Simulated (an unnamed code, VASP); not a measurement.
# Cross-check of Si22Ni5 (NiSi2/Si(111) contact) between VASP and the unnamed code, part 2 of 2

One calculation is typed for both programs; each brings its own data sets. How far apart do they land? The structure shown is the start of the unnamed-code relaxation below; VASP solves that cell, so the two are compared at the walk's first step.

VASP 6.6.1 and the unnamed code.

So far: Starting point; the unnamed code: relaxation, PBE.

### 3. VASP: single point, PBE, start cell

Level of this step: PBE, no spin polarisation; plane waves and PAW (Si, Ni) (VASP).

The same cell, functional, mesh and smearing now go to VASP, with its own data sets.

Lines of VASP's logs that name or quote its potential files are left out.

Contents of INCAR:

```
SYSTEM = Si22Ni5
PREC = Accurate
ENCUT = 520
EDIFF = 1E-06
NELM = 120
ISMEAR = -1
SIGMA = 0.05
LREAL = .FALSE.
ALGO = Normal
GGA = PE
NBANDS = 88
LASPH = .TRUE.
LORBIT = 11
LWAVE = .FALSE.
LCHARG = .FALSE.
ISIF = 2
GGA_COMPAT = .FALSE.
KPAR = 4
```

Contents of POSCAR:

```
Si22Ni5
1.0
    3.8402970000      0.0000000000      0.0000000000
   -1.9201480000      3.3257950000      0.0000000000
    0.0000000000      0.0000000000     35.3555760000
Si Ni
22 5
Direct
    0.6666664430      0.3333332331      0.0000000000
    0.3333331463      0.6666664662      0.0446987485
    0.0000000000      0.0000000000      0.0890480472
    0.6666664430      0.3333332331      0.1337468240
    0.3333331463      0.6666664662      0.1780961227
    0.0000000000      0.0000000000      0.2227948712
    0.6666664430      0.3333332331      0.2671441698
    0.3333331463      0.6666664662      0.3118429184
    0.0000000000      0.0000000000      0.3561922170
    0.6666664430      0.3333332331      0.4008909938
    0.6666664430      0.3333332331      0.4676414266
    0.0000000000      0.0000000000      0.4898132334
    0.0000000000      0.0000000000      0.5563286821
    0.3333331463      0.6666664662      0.5785004889
    0.3333331463      0.6666664662      0.6450159375
    0.6666664430      0.3333332331      0.6671877726
    0.6666664430      0.3333332331      0.7337032212
    0.0000000000      0.0000000000      0.7558750280
    0.0000000000      0.0000000000      0.8223904767
    0.3333331463      0.6666664662      0.8445622835
    0.3333331463      0.6666664662      0.9110777321
    0.6666664430      0.3333332331      0.9332495672
    0.0000000000      0.0000000000      0.0223493743
    0.3333331463      0.6666664662      0.1113974497
    0.6666664430      0.3333332331      0.2004454969
    0.0000000000      0.0000000000      0.2894935441
    0.3333331463      0.6666664662      0.3785416196
```

Contents of KPOINTS:

```
Automatic mesh
0
Gamma
10 10 1
0 0 0
```

PAW data sets: Si and Ni (PBE family, release 64).

Run with:

```bash
$ mpirun -np 4 vasp_std
```

Numbers of over 12 decimals in the logs are rounded to 6 here.

Log:

```text
[banner, memory and clock lines left out]
running    4 mpi-ranks, on    1 nodes
 distrk:  each k-point on    1 cores,    4 groups
 distr:  one band on    1 cores,    1 groups

 POSCAR found type information on POSCAR SiNi
 POSCAR found :  2 types and      27 ions
|                                                                             |
|               ----> ADVICE to this user running VASP <----                  |
|                                                                             |
|     You have a (more or less) 'large supercell' and for larger cells it     |
|     might be more efficient to use real-space projection operators.         |
|     Therefore, try LREAL= Auto in the INCAR file.                           |
|     Mind: For very accurate calculation, you might also keep the            |
|     reciprocal projection scheme (i.e. LREAL=.FALSE.).                      |
|                                                                             |

 LDA part: xc-table for (Slater+PW92), standard interpolation
 POSCAR, INCAR and KPOINTS ok, starting setup
 FFT: planning ... GRIDC
 FFT: planning ... GRID_SOFT
 FFT: planning ... GRID
 WAVECAR not read
 entering main loop
       N       E                     dE             d eps       ncg     rms          rms(c)
DAV:   1     0.849525497797E+03    0.84953E+03   -0.53320E+04  2464   0.146E+03
DAV:   2    -0.524163316219E+02   -0.90194E+03   -0.86141E+03  2504   0.333E+02
DAV:   3    -0.156492304054E+03   -0.10408E+03   -0.99022E+02  3032   0.121E+02
DAV:   4    -0.162003593755E+03   -0.55113E+01   -0.54348E+01  3128   0.280E+01
DAV:   5    -0.162223826278E+03   -0.22023E+00   -0.21964E+00  3392   0.532E+00    0.378E+01
DAV:   6    -0.195122033751E+03   -0.32898E+02   -0.38601E+02  3568   0.200E+02    0.744E+01
DAV:   7    -0.187644756653E+03    0.74773E+01   -0.26962E+02  3784   0.133E+02    0.284E+01
DAV:   8    -0.269840811055E+03   -0.82196E+02   -0.15426E+03  4592   0.139E+02    0.730E+01
DAV:   9    -0.142148716893E+03    0.12769E+03   -0.56496E+02  4192   0.139E+02    0.223E+01
DAV:  10    -0.154022945829E+03   -0.11874E+02   -0.14975E+02  3624   0.590E+01    0.178E+01
DAV:  11    -0.151677333139E+03    0.23456E+01   -0.19623E+01  3744   0.520E+01    0.110E+01
DAV:  12    -0.151455083033E+03    0.22225E+00   -0.58705E+00  3680   0.236E+01    0.777E+00
DAV:  13    -0.151458225884E+03   -0.31429E-02   -0.85985E-01  3656   0.705E+00    0.668E+00
DAV:  14    -0.151416675687E+03    0.41550E-01   -0.21039E-01  3464   0.628E+00    0.583E+00
[...]
DAV:  33    -0.151180683153E+03    0.13208E-03   -0.50724E-05  4224   0.970E-02    0.323E-02
DAV:  34    -0.151180579171E+03    0.10398E-03   -0.96771E-05  4152   0.132E-01    0.304E-02
DAV:  35    -0.151180568884E+03    0.10288E-04   -0.84644E-05  3584   0.429E-02    0.295E-02
DAV:  36    -0.151180580864E+03   -0.11980E-04   -0.24197E-05  3472   0.315E-02    0.191E-02
DAV:  37    -0.151180561565E+03    0.19299E-04   -0.59820E-06  2824   0.304E-02    0.116E-02
DAV:  38    -0.151180546452E+03    0.15113E-04   -0.15139E-05  3528   0.368E-02    0.139E-02
DAV:  39    -0.151180542402E+03    0.40500E-05   -0.87607E-06  3448   0.303E-02    0.110E-02
DAV:  40    -0.151180542200E+03    0.20131E-06   -0.73056E-06  2888   0.928E-03
   1 F= -.15118054E+03 E0= -.15115750E+03  d E =-.460912E-01
```

OUTCAR, selected parts (step 3):

```text
ion  position               nearest neighbor table
   1  0.667  0.333  0.000-  23 2.35  23 2.35  23 2.35  22 2.36   2 2.72   2 2.72   2 2.72
   2  0.333  0.667  0.045-  23 2.35  23 2.35  23 2.35  24 2.36   3 2.72   3 2.72   3 2.72   1 2.72
                             1 2.72   1 2.72
   3  0.000  0.000  0.089-  24 2.35  24 2.35  24 2.35  23 2.36   2 2.72   2 2.72   2 2.72   4 2.72
                             4 2.72   4 2.72
   4  0.667  0.333  0.134-  24 2.35  24 2.35  24 2.35  25 2.36   5 2.72   5 2.72   5 2.72   3 2.72
                             3 2.72   3 2.72
   5  0.333  0.667  0.178-  25 2.35  25 2.35  25 2.35  24 2.36   4 2.72   4 2.72   4 2.72   6 2.72
                             6 2.72   6 2.72
   6  0.000  0.000  0.223-  25 2.35  25 2.35  25 2.35  26 2.36   7 2.72   7 2.72   7 2.72   5 2.72
                             5 2.72   5 2.72
   7  0.667  0.333  0.267-  26 2.35  26 2.35  26 2.35  25 2.36   6 2.72   6 2.72   6 2.72   8 2.72
                             8 2.72   8 2.72
   8  0.333  0.667  0.312-  26 2.35  26 2.35  26 2.35  27 2.36   9 2.72   9 2.72   9 2.72   7 2.72
                             7 2.72   7 2.72
   9  0.000  0.000  0.356-  27 2.35  27 2.35  27 2.35  26 2.36   8 2.72   8 2.72   8 2.72  10 2.72
                            10 2.72  10 2.72
  10  0.667  0.333  0.401-  27 2.35  27 2.35  27 2.35  11 2.36   9 2.72   9 2.72   9 2.72
  11  0.667  0.333  0.468-  12 2.35  12 2.35  12 2.35  10 2.36
  12  0.000  0.000  0.490-  11 2.35  13 2.35  11 2.35  11 2.35
  13  0.000  0.000  0.556-  14 2.35  14 2.35  12 2.35  14 2.35
  14  0.333  0.667  0.579-  13 2.35  13 2.35  15 2.35  13 2.35
  15  0.333  0.667  0.645-  16 2.35  14 2.35  16 2.35  16 2.35
  16  0.667  0.333  0.667-  15 2.35  17 2.35  15 2.35  15 2.35
  17  0.667  0.333  0.734-  18 2.35  16 2.35  18 2.35  18 2.35
  18  0.000  0.000  0.756-  17 2.35  19 2.35  17 2.35  17 2.35
  19  0.000  0.000  0.822-  20 2.35  20 2.35  18 2.35  20 2.35
  20  0.333  0.667  0.845-  19 2.35  19 2.35  21 2.35  19 2.35
  21  0.333  0.667  0.911-  22 2.35  20 2.35  22 2.35  22 2.35
  22  0.667  0.333  0.933-  21 2.35  21 2.35  21 2.35   1 2.36
  23  0.000  0.000  0.022-   1 2.35   2 2.35   2 2.35   1 2.35   1 2.35   2 2.35   3 2.36
  24  0.333  0.667  0.111-   4 2.35   3 2.35   3 2.35   4 2.35   4 2.35   3 2.35   5 2.36   2 2.36

  LATTYP: Found a hexagonal cell.
 ALAT       =     3.8402970000
 C/A-ratio  =     9.2064691871

 Subroutine GETGRP returns: Found 12 space group operations
 (whereof  6 operations were pure point group operations)

The static configuration has the point symmetry C_3v.
 The point group associated with its full space group is D_3d.

 Found     14 irreducible k-points:

   k-points           NKPTS =     14   k-points in BZ     NKDIM =     14   number of bands    NBANDS=     88

   dimension x,y,z NGX =    30 NGY =   30 NGZ =  270
   dimension x,y,z NGXF=    60 NGYF=   60 NGZF=  540

   ENCUT  =  520.0 eV  38.22 Ry    6.18 a.u.   7.14  7.14 65.74*2*pi/ulx,y,z

   NELECT =     138.0000    total number of electrons

 k-points in reciprocal lattice and weights: Automatic mesh
   0.00000000  0.00000000  0.00000000       0.010
   0.10000000 -0.00000000  0.00000000       0.060
   0.20000000 -0.00000000  0.00000000       0.060
   0.30000000 -0.00000000  0.00000000       0.060
   0.40000000 -0.00000000  0.00000000       0.060
   0.50000000 -0.00000000  0.00000000       0.030
   0.10000000  0.10000000  0.00000000       0.060
   0.20000000  0.10000000  0.00000000       0.120
   0.30000000  0.10000000  0.00000000       0.120
[...]
0.40000000  0.20000000  0.00000000       0.060
   0.30000000  0.30000000  0.00000000       0.060

 average (electrostatic) potential at core
       1 -82.0097       2 -82.5989       3 -82.6751       4 -82.7453       5 -82.7410
       6 -82.7410       7 -82.7453       8 -82.6752       9 -82.5990      10 -82.0097
      11 -81.7401      12 -81.7152      13 -81.8024      14 -81.7963      15 -81.8121
      16 -81.8119      17 -81.8119      18 -81.8121      19 -81.7963      20 -81.8024
      21 -81.7152      22 -81.7400      23 -84.4845      24 -85.1083      25 -85.1502
      26 -85.1083      27 -84.4845

 E-fermi :   7.5568

 k-point     1 :       0.0000    0.0000    0.0000
  band No.  band energies     occupation
    ...
     59       7.1568      1.99933
     60       7.1568      1.99933
     61       7.2524      1.99547
     62       7.2524      1.99547
     63       7.6016      0.57940
     64       7.8450      0.00626
     65       7.9697      0.00052
     66       7.9697      0.00052
     67       8.6291      0.00000
     68       8.6789      0.00000
    ...

 k-point     2 :       0.1000   -0.0000    0.0000
  band No.  band energies     occupation
    ...
     60       6.8180      2.00000
     61       6.8647      2.00000
     62       6.9785      1.99998
     63       7.0630      1.99990
     64       7.3488      1.96926
     65       7.6126      0.49324
     66       7.7997      0.01542
     67       8.2605      0.00000
     68       8.3947      0.00000
     69       8.4519      0.00000
    ...

 k-point     3 :       0.2000   -0.0000    0.0000
  band No.  band energies     occupation
    ...
     63       6.6550      2.00000
     64       6.6709      2.00000
     65       6.8417      2.00000
     66       6.9379      1.99999
     67       7.5276      1.28409
     68       7.6217      0.42863
     69       7.7879      0.01946
     70       8.0487      0.00011
     71       8.1179      0.00003
     72       8.4034      0.00000
    ...

  Total        0.0920121      0.0920121     -0.0327955      0.0000000      0.0000000      0.0000000
  in kB        0.3264656      0.3264656     -0.1163606      0.0000000      0.0000000      0.0000000
  external PRESSURE =       0.1788569 kB  Pullay stress =       0.0000000 kB

  energy-cutoff  :      520.00
  volume of cell :      451.56
      direct lattice vectors                 reciprocal lattice vectors
     3.840297000  0.000000000  0.000000000     0.260396527  0.150339955  0.000000000
    -1.920148000  3.325795000  0.000000000     0.000000000  0.300679988  0.000000000
     0.000000000  0.000000000 35.355576000     0.000000000  0.000000000  0.028284082

 POSITION                                       TOTAL-FORCE (eV/Angst)
 -----------------------------------------------------------------------------------
      1.92015      1.10860      0.00000        -0.000000      0.000000      0.164071
     -0.00000      2.21720      1.58035        -0.000000      0.000000     -0.862616
      0.00000      0.00000      3.14835         0.000000      0.000000     -0.252425
      1.92015      1.10860      4.72870        -0.000000      0.000000     -0.041521
     -0.00000      2.21720      6.29669         0.000000     -0.000000     -0.010980
      0.00000      0.00000      7.87704        -0.000000      0.000000      0.010980
      1.92015      1.10860      9.44504         0.000000     -0.000000      0.041521
     -0.00000      2.21720     11.02539        -0.000000      0.000000      0.252425
      0.00000      0.00000     12.59338         0.000000      0.000000      0.862616
      1.92015      1.10860     14.17373         0.000000     -0.000000     -0.164071
      1.92015      1.10860     16.53373         0.000000      0.000000     -0.037247
      0.00000      0.00000     17.31763        -0.000000     -0.000000     -0.132381
      0.00000      0.00000     19.66932         0.000000      0.000000      0.042085
     -0.00000      2.21720     20.45322        -0.000000      0.000000     -0.022669
     -0.00000      2.21720     22.80491        -0.000000     -0.000000      0.018846
      1.92015      1.10860     23.58881         0.000000     -0.000000     -0.015988
      1.92015      1.10860     25.94050        -0.000000      0.000000      0.015988
      0.00000      0.00000     26.72440         0.000000      0.000000     -0.018846
      0.00000      0.00000     29.07609         0.000000      0.000000      0.022669
     -0.00000      2.21720     29.85999        -0.000000      0.000000     -0.042085
     -0.00000      2.21720     32.21168         0.000000      0.000000      0.132381
      1.92015      1.10860     32.99558        -0.000000     -0.000000      0.037247
      0.00000      0.00000      0.79018         0.000000      0.000000      0.897906
     -0.00000      2.21720      3.93852         0.000000      0.000000      0.136065
      1.92015      1.10860      7.08687        -0.000000      0.000000      0.000000
      0.00000      0.00000     10.23521        -0.000000      0.000000     -0.136065
     -0.00000      2.21720     13.38356        -0.000000      0.000000     -0.897906
 -----------------------------------------------------------------------------------
    total drift:                                0.000283      0.000324      0.001452

  FREE ENERGIE OF THE ION-ELECTRON SYSTEM (eV)
  ---------------------------------------------------
  free  energy   TOTEN  =      -151.1805422002 eV

  energy  without entropy=     -151.1344510009  energy(sigma->0) =     -151.15749660

 total charge
# of ion       s       p       d       tot
------------------------------------------
    1        0.753   0.847   0.000   1.600
    2        0.725   0.831   0.000   1.556
    3        0.735   0.837   0.000   1.572
    4        0.739   0.835   0.000   1.574
    5        0.746   0.831   0.000   1.577
    6        0.746   0.831   0.000   1.577
    7        0.739   0.835   0.000   1.574
    8        0.735   0.837   0.000   1.572
    9        0.725   0.831   0.000   1.556
   10        0.753   0.847   0.000   1.600
   11        0.760   0.922   0.000   1.682
   12        0.755   0.938   0.000   1.693
   13        0.753   0.939   0.000   1.691
   14        0.752   0.941   0.000   1.693
   15        0.751   0.941   0.000   1.693
   16        0.751   0.942   0.000   1.693
   17        0.751   0.942   0.000   1.693
   18        0.751   0.941   0.000   1.693
   19        0.752   0.941   0.000   1.693
   20        0.753   0.939   0.000   1.691
   21        0.755   0.938   0.000   1.693
   22        0.760   0.922   0.000   1.682
   23        0.542   0.678   8.421   9.641
   24        0.552   0.771   8.437   9.760
   25        0.550   0.773   8.437   9.760
   26        0.552   0.771   8.437   9.760
   27        0.542   0.678   8.421   9.641
--------------------------------------------------
tot         19.178  23.278  42.153  84.608

[... 3 further parts left out ...]
```

The run ends at a pressure of 0.02 GPa, with forces up to 0.90 eV/Å.

### 4. Comparison

Known differences besides the potentials themselves: the data sets hold 178 valence electrons in the unnamed code (on its default PAW (the set named soft_2) files) and 138 in VASP; the cutoff is 420 eV in the unnamed code and 520 eV in VASP. Total energies have different zeros and are not compared.

Forces on 7 of the 27 atoms, those with the largest forces and the largest differences (eV/Å; atoms numbered as in POSCAR):

```
atom       unnamed x, y, z          VASP x, y, z
 Si2  0.000, 0.000, -0.863  0.000, 0.000, -0.863
 Si3  0.000, 0.000, -0.274  0.000, 0.000, -0.252
 Si8   0.000, 0.000, 0.274   0.000, 0.000, 0.252
 Si9   0.000, 0.000, 0.863   0.000, 0.000, 0.863
Si10  0.000, 0.000, -0.155  0.000, 0.000, -0.164
Ni23   0.000, 0.000, 0.927   0.000, 0.000, 0.898
Ni27  0.000, 0.000, -0.927  0.000, 0.000, -0.898
```

The forces differ by 6.4 meV/Å r.m.s., which is 3.2 % of the r.m.s. force of 0.204 eV/Å (both taken over all components).

### 5. Outcome

| Item | Value |
| --- | --- |
| r.m.s. force difference (single point, PBE, start cell) | 3.2 % of the r.m.s. force |

What this shows: The r.m.s. force difference is 3.2 % of the r.m.s. force (single point, PBE, start cell), beyond the 3 % picked in this series as the mark of a large difference. The data sets hold unlike numbers of valence electrons (178 in the unnamed code and 138 in VASP), so part of the differences may come from the potentials. VASP runs on this material, other cells and data sets included, that failed, so that no pair exists: single point, PBE (timeout). How closely two codes agree says nothing of how well the functional describes the real material.

[Lines on the potential files, build, host, timing and source positions are cut from VASP's logs without a mark.]

[Logs are printed without paths, hosts, clocks, repeated set-up lines and the standing remarks that a program may print on its own settings, such as how far it seeks lower states.]

[Hosts, paths, dates, database ids (printed as entryN), source tags and the programs' standing remarks are cut or masked in the printed files.]

[VASP runs that did not converge can be left out without a line of their own.]
